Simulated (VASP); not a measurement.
TaC (rock salt) relaxed at rising pressure, in one space group throughout; other phases were not tried. The pressures are those reached. Computed with PBEsol GGA, VASP's PBE PAW potentials (set 64) (plane waves; VASP).

```tsv
P (GPa)	V (Å³/atom)	k-mesh
-0.08	10.966	14×14×14
4.94	10.812	14×14×14
9.94	10.669	14×14×14
19.98	10.408	14×14×14
29.98	10.177	14×14×14
```

A change of mesh leaves a small step in the series.

Q: Fit an equation of state and predict the volume at 45.01 GPa.

A: Least squares on the third-order Birch-Murnaghan form, P = (3B0/2)(y⁷ − y⁵)[1 + (3/4)(B′ − 4)(y² − 1)] with y = (V0/V)^(1/3), gives V0 = 10.963 Å³/atom, B0 = 345 GPa and B′ = 4.2, and so 9.872 Å³/atom. The run gave 9.874 Å³/atom, +0.0 % from the fit.

Pressures at which the relaxation failed are left out.

The compound is TaC in the rock salt structure. The electron count is odd and the run is not spin-polarised, which forces a metal.
